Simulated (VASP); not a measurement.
# RuF2 (Fm-3m) in VASP: further runs

One crystal, RuF2, is run at these levels: LDA+U; tasks: single point.

All numbers are computed with VASP 6.6.1; they aren't measurements. Logs are shortened: lines on timing, memory, paths and dates and some standing lists are left out, and cuts for length are marked.

**1. The crystal as given**

Symmetry: Fm-3m, No. 225, cubic system. The conventional cell has a = 4.817 Å, b = 4.817 Å, c = 4.817 Å, α = 90.00°, β = 90.00°, γ = 90.00°. Ru (site symmetry m-3m) has 8 F at 2.09 Å as nearest neighbours. F (site symmetry -43m) has 4 Ru at 2.09 Å as nearest neighbours.

The cell comes from a database or a generator and needn't be the stable form of this composition.

**2. Single point, LDA+U, collinear spin, ferromagnetic start**

INCAR

```
SYSTEM = RuF2
PREC     = Accurate       ! precision mode
ENCUT    = 520            ! plane-wave cutoff, eV
EDIFF    = 1E-6           ! SCF threshold, eV
ISMEAR   = 0              ! smearing method
SIGMA    = 0.05           ! smearing width, eV
LREAL    = .False.        ! projectors in reciprocal space
LASPH    = .True.         ! aspherical terms in the spheres
NELM     = 80             ! most SCF steps
ALGO     = Fast           ! electronic algorithm
ISIF     = 2              ! what is computed and relaxed
LWAVE    = .False.        ! write WAVECAR
LCHARG   = .False.        ! write CHGCAR
ISPIN    = 2              ! spin polarisation
MAGMOM   = 1 0 0          ! initial moments
LORBIT   = 11             ! projections on sites
LMAXMIX  = 4              ! l up to which the mixer works
LDAU     = .True.         ! DFT+U
LDAUTYPE = 2            
LDAUL    = 2 -1           ! shell
LDAUU    = 6 0            ! U, eV
LDAUJ    = 0 0          
LDAUPRINT= 1            
NBANDS   = 25             ! bands
```

KPOINTS

```
Automatic mesh
0
Gamma
  7 7 7
  0 0 0
```

POSCAR

```
RuF2
1.0
    0.0000000000      2.4087449400      2.4087449400
    2.4087449400      0.0000000000      2.4087449400
    2.4087449400      2.4087449400      0.0000000000
Ru F
1 2
Direct
    0.0000000000      0.0000000000      0.0000000000
    0.2500000000      0.2500000000      0.2500000000
    0.7500000000      0.7500000000      0.7500000000
```

Potentials or basis: VASP PAW LDA potentials, release 64 (Ru_pv, F).

Command:

```bash
cat potpaw_LDA.64/Ru_pv/POTCAR potpaw_LDA.64/F/POTCAR > POTCAR
mpirun -np 1 vasp_std > vasp.out
```

OUTCAR:

```text
SYSTEM = RuF2
   PREC = Accurate
   ENCUT = 520
   EDIFF = 1E-6
   ISMEAR = 0
   LREAL = .False.
   LASPH = .True.
   NELM = 80
   ISIF = 2
   ISPIN = 2
   LORBIT = 11

 ion  position               nearest neighbor table
   1  0.000  0.000  0.000-   3 2.09   3 2.09   3 2.09   2 2.09   3 2.09   2 2.09   2 2.09   2 2.09

   2  0.250  0.250  0.250-   1 2.09   1 2.09   1 2.09   1 2.09
   3  0.750  0.750  0.750-   1 2.09   1 2.09   1 2.09   1 2.09

  LATTYP: Found a face centered cubic cell.
 ALAT       =     4.8174898800

  Lattice vectors:

 A1 = (   0.0000000000,   2.4087449400,   2.4087449400)
 A2 = (   2.4087449400,   0.0000000000,   2.4087449400)
 A3 = (   2.4087449400,   2.4087449400,   0.0000000000)

Analysis of symmetry for initial positions (statically):
=====================================================================
 Subroutine PRICEL returns:
 Original cell was already a primitive cell.

 Routine SETGRP: Setting up the symmetry group for a
 face centered cubic supercell.

 Subroutine GETGRP returns: Found 48 space group operations
 (whereof 48 operations were pure point group operations)
 out of a pool of 48 trial point group operations.

The static configuration has the point symmetry O_h .

Analysis of symmetry for dynamics (positions and initial velocities):
=====================================================================
 Subroutine PRICEL returns:
 Original cell was already a primitive cell.

 Routine SETGRP: Setting up the symmetry group for a
 face centered cubic supercell.

 Subroutine GETGRP returns: Found 48 space group operations
 (whereof 48 operations were pure point group operations)
 out of a pool of 48 trial point group operations.

The dynamic configuration has the point symmetry O_h .

Analysis of structural, dynamic, and magnetic symmetry:
=====================================================================
 Subroutine PRICEL returns:
 Original cell was already a primitive cell.

 Routine SETGRP: Setting up the symmetry group for a
 face centered cubic supercell.

 Subroutine GETGRP returns: Found 48 space group operations
 (whereof 48 operations were pure point group operations)
 out of a pool of 48 trial point group operations.

The overall configuration has the point symmetry O_h .

 Subroutine INISYM returns: Found 48 space group operations
 (whereof 48 operations are pure point group operations),
 and found     1 'primitive' translations

----------------------------------------------------------------------------------------

                                     Primitive cell

  volume of cell :      27.9513

  direct lattice vectors                    reciprocal lattice vectors
     0.000000000  2.408744940  2.408744940    -0.207576980  0.207576980  0.207576980
     2.408744940  0.000000000  2.408744940     0.207576980 -0.207576980  0.207576980
     2.408744940  2.408744940  0.000000000     0.207576980  0.207576980 -0.207576980

  length of vectors
     3.406479762  3.406479762  3.406479762     0.359533876  0.359533876  0.359533876

  position of ions in fractional coordinates (direct lattice)
     0.000000000  0.000000000  0.000000000
     0.250000000  0.250000000  0.250000000
     0.750000000  0.750000000  0.750000000

  ion indices of the primitive-cell ions
   primitive index   ion index
                 1           1
                 2           2
                 3           3

----------------------------------------------------------------------------------------

 KPOINTS: Automatic mesh

Automatic generation of k-mesh.
 Grid dimensions read from file:
 generate k-points for:    7    7    7

 Generating k-lattice:

  Cartesian coordinates                     Fractional coordinates (reciprocal lattice)
    -0.029653854  0.029653854  0.029653854     0.142857143  0.000000000  0.000000000
     0.029653854 -0.029653854  0.029653854     0.000000000  0.142857143  0.000000000
     0.029653854  0.029653854 -0.029653854     0.000000000  0.000000000  0.142857143

  Length of vectors
     0.051361982  0.051361982  0.051361982

  Shift w.r.t. Gamma in fractional coordinates (k-lattice)
     0.000000000  0.000000000  0.000000000

[... 38 lines left out ...]
   ICHARG =      2    charge: 1-file 2-atom 10-const
   ISPIN  =      2    spin polarized calculation?
   LNONCOLLINEAR =      F non collinear calculations
   LSORBIT =      F    spin-orbit coupling
   LASPH  =      T    aspherical Exc in radial PAW
   ENCUT  =  520.0 eV  38.22 Ry    6.18 a.u.   6.33  6.33  6.33*2*pi/ulx,y,z
   NELM   =     80;   NELMIN=  2; NELMDL= -5     # of ELM steps
   EDIFF  = 0.1E-05   stopping-criterion for ELM
   LREAL  =      F    real-space projection
   EDIFFG = 0.1E-04   stopping-criterion for IOM
   NSW    =      0    number of steps for IOM
   IBRION =     -1    ionic relax: 0-MD 1-quasi-New 2-CG
   NFREE  =      0    steps in history (QN), initial steepest desc. (CG)
   ISIF   =      2    stress and relaxation
   ISYM   =      2    0-nonsym 1-usesym 2-fastsym
   POTIM  = 0.5000    time-step for ionic-motion
   TEBEG  =    0.0;   TEEND  =   0.0 temperature during run
   PSTRESS=    0.0 pullay stress
   NELECT =      28.0000    total number of electrons
   NUPDOWN=      -1.0000    fix difference up-down
   EMIN   =  10.00;   EMAX   =-10.00  energy-range for DOS
   EFERMI =   0.00;   METHOD = LEGACY
   ISMEAR =     0;   SIGMA  =   0.05  broadening in eV -4-tet -1-fermi 0-gaus
   EFERMI_NEDOS =   21; number of points for ismear=-14 and -15
   IALGO  =     68    algorithm
   IMIX   =      4    mixing-type and parameters
     AMIX     =   0.40;   BMIX     =  1.00
     AMIX_MAG =   1.60;   BMIX_MAG =  1.00
  volume/ion in A,a.u.               =       9.32        62.87
  Fermi-wavevector in a.u.,A,eV,Ry     =   1.638048  3.095462 36.507181  2.683202
  Thomas-Fermi vector in A             =   2.729086
   LORBIT       =     11    0 simple, 1 ext, 2 COOP (PROOUT), +10 PAW based schemes
 LDA+U is selected, type is set to LDAUTYPE =  2
   angular momentum for each species LDAUL =     2   -1
   U (eV)           for each species LDAUU =   6.0  0.0
   J (eV)           for each species LDAUJ =   0.0  0.0
   GGA     = CA    functional components
   LHFCALC =     F    Hartree Fock is set to
   AEXX    =    0.0000 exact exchange contribution
   IVDW    =     0    specifies the selected vdW correction
   LEPSILON=     F    determine dielectric tensor
   LRPA    =     F    only Hartree local field effects (RPA)
 spin polarized calculation
 RMM-DIIS sequential band-by-band and
 Gauss-broadening in eV      SIGMA  =   0.05
  energy-cutoff  :      520.00
  volume of cell :       27.95
 maximum number of plane-waves:       769
 NGX is ok and might be reduce to    28

atom =   1  type =  1  l = 2

 onsite density matrix

spin component  1

  0.7491 -0.0000 -0.0000 -0.0000 -0.0000
 -0.0000  0.7491  0.0000 -0.0000  0.0000
 -0.0000  0.0000  0.9023 -0.0000 -0.0000
 -0.0000 -0.0000 -0.0000  0.7491  0.0000
 -0.0000  0.0000 -0.0000  0.0000  0.9023

spin component  2

  0.1165  0.0000 -0.0000  0.0000  0.0000
  0.0000  0.1165  0.0000  0.0000  0.0000
 -0.0000  0.0000  0.9019 -0.0000 -0.0000
  0.0000  0.0000 -0.0000  0.1165  0.0000
  0.0000  0.0000 -0.0000  0.0000  0.9019

 occupancies and eigenvectors

  o =  0.1165  v =  0.0000  0.0000  0.0000  0.0000  0.0000  0.0000 -0.0887 -0.0000  0.9961 -0.0000      0.0000  0.0000  0.0000  0.0000  0.0000  0.0000  0.0000  0.0000  0.0000  0.0000
  o =  0.1165  v =  0.0000  0.0000  0.0000  0.0000  0.0000  0.0000 -0.9961 -0.0000 -0.0887  0.0000      0.0000  0.0000  0.0000  0.0000  0.0000  0.0000  0.0000  0.0000  0.0000  0.0000
  o =  0.1165  v =  0.0000  0.0000  0.0000  0.0000  0.0000  1.0000  0.0000  0.0000  0.0000  0.0000      0.0000  0.0000  0.0000  0.0000  0.0000  0.0000  0.0000  0.0000  0.0000  0.0000
  o =  0.7491  v =  0.0000  0.9993  0.0000  0.0385  0.0000  0.0000  0.0000  0.0000  0.0000  0.0000      0.0000  0.0000  0.0000  0.0000  0.0000  0.0000  0.0000  0.0000  0.0000  0.0000
  o =  0.7491  v =  0.0000 -0.0385  0.0000  0.9993  0.0000  0.0000  0.0000  0.0000  0.0000  0.0000      0.0000  0.0000  0.0000  0.0000  0.0000  0.0000  0.0000  0.0000  0.0000  0.0000
  o =  0.7491  v =  1.0000  0.0000  0.0000  0.0000  0.0000  0.0000  0.0000  0.0000  0.0000  0.0000      0.0000  0.0000  0.0000  0.0000  0.0000  0.0000  0.0000  0.0000  0.0000  0.0000
  o =  0.9019  v =  0.0000  0.0000  0.0000  0.0000  0.0000  0.0000 -0.0000 -0.0201 -0.0000 -0.9998      0.0000  0.0000  0.0000  0.0000  0.0000  0.0000  0.0000  0.0000  0.0000  0.0000
  o =  0.9019  v =  0.0000  0.0000  0.0000  0.0000  0.0000  0.0000  0.0000 -0.9998  0.0000  0.0201      0.0000  0.0000  0.0000  0.0000  0.0000  0.0000  0.0000  0.0000  0.0000  0.0000
  o =  0.9023  v =  0.0000 -0.0000 -0.0040 -0.0000  1.0000  0.0000  0.0000  0.0000  0.0000  0.0000      0.0000  0.0000  0.0000  0.0000  0.0000  0.0000  0.0000  0.0000  0.0000  0.0000
  o =  0.9023  v =  0.0000  0.0000 -1.0000  0.0000 -0.0040  0.0000  0.0000  0.0000  0.0000  0.0000      0.0000  0.0000  0.0000  0.0000  0.0000  0.0000  0.0000  0.0000  0.0000  0.0000

 number of electron      28.0000002 magnetization       2.0000233

 Free energy of the ion-electron system (eV)
  ---------------------------------------------------
  ext. energy  EPLUGINS =         0.00000000
  ---------------------------------------------------
  free energy    TOTEN  =       -12.26064028 eV

  energy without entropy =      -12.25684487  energy(sigma->0) =      -12.25874258

 E-fermi :   8.9792     XC(G=0): -13.2415

 val. band max:        8.9477955158   @ k =  -0.2857   0.1429   0.0000
 cond. band min:       8.9845359975   @ k =  -0.4286   0.2857   0.1429
 fundamental gap:      0.0367404817
 Fermi energy:         8.9792488226

 spin component 1

 k-point     1 :       0.0000    0.0000    0.0000
  band No.  band energies     occupation
      1     -33.7259      1.00000
      2     -33.7259      1.00000
      3     -33.7259      1.00000
      4     -18.0989      1.00000
      5     -15.8665      1.00000
      6      -1.8674      1.00000
[... 549 lines left out ...]
     24      28.2057      0.00000
     25      29.0809      0.00000
 Fermi energy:         8.9792488226

 spin component 2

 k-point     1 :       0.0000    0.0000    0.0000
  band No.  band energies     occupation
      1     -32.3952      1.00000
      2     -32.3952      1.00000
      3     -32.3951      1.00000
      4     -18.0040      1.00000
      5     -15.8005      1.00000
      6      -0.6010      1.00000
[... 549 lines left out ...]
     24      28.6629      0.00000
     25      29.5366      0.00000

------------------------ aborting loop because EDIFF is reached ----------------------------------------

  FORCE on cell =-STRESS in cart. coord.  units (eV):
  Direction    XX          YY          ZZ          XY          YZ          ZX
  --------------------------------------------------------------------------------------
  -------------------------------------------------------------------------------------
  Total        9.2029459      9.2029459      9.2029459     -0.0000000     -0.0000000      0.0000000
  in kB      527.5152410    527.5152410    527.5152410     -0.0000000     -0.0000000      0.0000000
  external PRESSURE =     527.5152410 kB  Pullay stress =       0.0000000 kB

 VOLUME and BASIS-vectors are now :
 -----------------------------------------------------------------------------
  energy-cutoff  :      520.00
  volume of cell :       27.95
      direct lattice vectors                 reciprocal lattice vectors
     0.000000000  2.408744940  2.408744940    -0.207576980  0.207576980  0.207576980
     2.408744940  0.000000000  2.408744940     0.207576980 -0.207576980  0.207576980
     2.408744940  2.408744940  0.000000000     0.207576980  0.207576980 -0.207576980

 POSITION                                       TOTAL-FORCE (eV/Angst)
 -----------------------------------------------------------------------------------
      0.00000      0.00000      0.00000        -0.000000     -0.000000     -0.000000
      1.20437      1.20437      1.20437         0.000000      0.000000      0.000000
      3.61312      3.61312      3.61312         0.000000     -0.000000     -0.000000
 -----------------------------------------------------------------------------------
    total drift:                                0.000000      0.000000      0.000000

  FREE ENERGIE OF THE ION-ELECTRON SYSTEM (eV)
  ---------------------------------------------------
  free  energy   TOTEN  =       -12.2606402833 eV

  energy  without entropy=      -12.2568448730  energy(sigma->0) =      -12.25874258

 total charge

# of ion       s       p       d       tot
------------------------------------------
    1        0.218   6.198   6.154  12.569
    2        1.743   4.380   0.000   6.123
    3        1.743   4.380   0.000   6.123
--------------------------------------------------
tot          3.704  14.958   6.154  24.816

 magnetization (x)

# of ion       s       p       d       tot
------------------------------------------
    1        0.005   0.014   1.891   1.911
    2        0.019  -0.008   0.000   0.011
    3        0.019  -0.008   0.000   0.011
--------------------------------------------------
tot          0.044  -0.003   1.891   1.933
```

Wall time 53 s (1 thread of Intel Xeon Platinum 8259CL at 2.50GHz (Skylake/Cascade Lake), shared host); peak memory 0.16 GiB.

What came out:

```
Free energy                                           : -12.2606 eV
Pressure                                              : 52.8 GPa
Band gap on the k mesh                                : none (metal or under the smearing width)
Net moment                                            : 2.00 μB per cell
Site moments                                          : Ru +1.91; F +0.01 μB
Valence electrons inside the program's atomic spheres : Ru 12.57; F 6.12
```

Eigenvalues of the final occupation matrices:
```csv
site,spin,trace,eigenvalues
site 1 d,1,4.05,0.75 0.75 0.75 0.90 0.90
site 1 d,2,2.15,0.12 0.12 0.12 0.90 0.90
```

Caveat: the pressure on the cell as given is tens of GPa.

**3. Single point, LDA+U, collinear spin, antiferromagnetic start**

This run uses another cell than the first one: it holds 6 atoms, not 3.

INCAR

```
PREC = Accurate ; ENCUT = 520
EDIFF = 1E-7 ; ISMEAR = 0
SIGMA = 0.05 ; LREAL = F
LASPH = T ; NELM = 100
ALGO = Normal ; ISIF = 2
LWAVE = F ; LCHARG = F
ISPIN = 2 ; MAGMOM = 1 -1 0 0 0 0
LORBIT = 11 ; LMAXMIX = 4
LDAU = T ; LDAUTYPE = 2
LDAUL = 2 -1 ; LDAUU = 6 0
LDAUJ = 0 0 ; LDAUPRINT = 1
GGA = CA ; NBANDS = 41
```

KPOINTS

```
Automatic mesh
0
Gamma
  7 7 7
```

POSCAR

```
RuF2
1.0
    2.4087449400      2.4087449400      4.8174898800
    2.4087449400     -2.4087449400      0.0000000000
    2.4087449400      2.4087449400      0.0000000000
Ru F
2 4
Direct
    0.0000000000      0.0000000000      0.0000000000
    0.5000000000      0.5000000000      0.0000000000
    0.2500000000      0.0000000000      0.2500000000
    0.7500000000      0.5000000000      0.2500000000
    0.7500000000      0.0000000000      0.7500000000
    0.2500000000      0.5000000000      0.7500000000
```

Potentials or basis: VASP PAW LDA potentials, release 64 (Ru_pv, F).

Command:

```bash
cat potpaw_LDA.64/Ru_pv/POTCAR potpaw_LDA.64/F/POTCAR > POTCAR
mpirun -np 1 vasp_std > vasp.out
```

OUTCAR:

```text
PREC = Accurate
   ENCUT = 520
   EDIFF = 1E-7
   ISMEAR = 0
   LREAL = F
   LASPH = T
   NELM = 100
   ISIF = 2
   ISPIN = 2
   LORBIT = 11
   GGA = CA

 ion  position               nearest neighbor table
   1  0.000  0.000  0.000-   5 2.09   3 2.09   4 2.09   5 2.09   6 2.09   3 2.09   4 2.09   6 2.09

   2  0.500  0.500  0.000-   6 2.09   3 2.09   4 2.09   5 2.09   6 2.09   4 2.09   3 2.09   5 2.09

   3  0.250  0.000  0.250-   1 2.09   1 2.09   2 2.09   2 2.09
   4  0.750  0.500  0.250-   2 2.09   1 2.09   2 2.09   1 2.09
   5  0.750  0.000  0.750-   1 2.09   2 2.09   1 2.09   2 2.09
   6  0.250  0.500  0.750-   1 2.09   2 2.09   2 2.09   1 2.09

[... 2406 lines left out ...]
      0.00000      0.00000      0.00000        -0.000000      0.000000     -0.000000
      2.40874      0.00000      2.40874        -0.000000      0.000000     -0.000000
      1.20437      1.20437      1.20437        -0.000000      0.000000      0.000000
      3.61312      1.20437      3.61312         0.000000      0.000000      0.000000
      3.61312      3.61312      3.61312         0.000000     -0.000000     -0.000000
      3.61312      1.20437      1.20437        -0.000000     -0.000000      0.000000
 -----------------------------------------------------------------------------------
    total drift:                                0.000000      0.000000      0.000000

  FREE ENERGIE OF THE ION-ELECTRON SYSTEM (eV)
  ---------------------------------------------------
  free  energy   TOTEN  =       -24.6090436774 eV

  energy  without entropy=      -24.6040699285  energy(sigma->0) =      -24.60655680

 total charge

# of ion       s       p       d       tot
------------------------------------------
    1        0.220   6.198   6.143  12.561
    2        0.220   6.198   6.143  12.561
    3        1.745   4.383   0.000   6.127
    4        1.745   4.383   0.000   6.127
    5        1.745   4.383   0.000   6.127
    6        1.745   4.383   0.000   6.127
--------------------------------------------------
tot          7.418  29.927  12.286  49.630

 magnetization (x)

# of ion       s       p       d       tot
------------------------------------------
    1        0.005   0.007   1.833   1.845
    2       -0.005  -0.007  -1.833  -1.845
    3        0.000   0.000   0.000   0.000
    4        0.000   0.000   0.000   0.000
    5        0.000   0.000   0.000   0.000
    6        0.000   0.000   0.000   0.000
--------------------------------------------------
tot          0.000   0.000  -0.000  -0.000
```

It took 4.9 min on 1 thread of Intel Xeon Platinum 8259CL at 2.50GHz (Skylake/Cascade Lake), shared host; peak memory 0.26 GiB.

What came out:

* Free energy: -24.6090 eV
* Pressure: 54.0 GPa
* Band gap on the k mesh: none (metal or under the smearing width)
* Net moment: 0.00 μB per cell
* Site moments: Ru +1.84, -1.84; F +0.00 μB
* Valence electrons inside the program's atomic spheres: Ru 12.56; F 6.13

Eigenvalues of the final occupation matrices:
```
    site  spin  trace               eigenvalues
site 1 d     1   4.02  0.61 0.61 0.91 0.91 0.97
site 1 d     2   2.18  0.13 0.13 0.13 0.88 0.90
site 2 d     1   2.18  0.13 0.13 0.13 0.88 0.90
site 2 d     2   4.02  0.61 0.61 0.91 0.91 0.97
```

Caveat: the pressure on the cell as given is tens of GPa. The state reached can hang on the start; a lower one may exist.
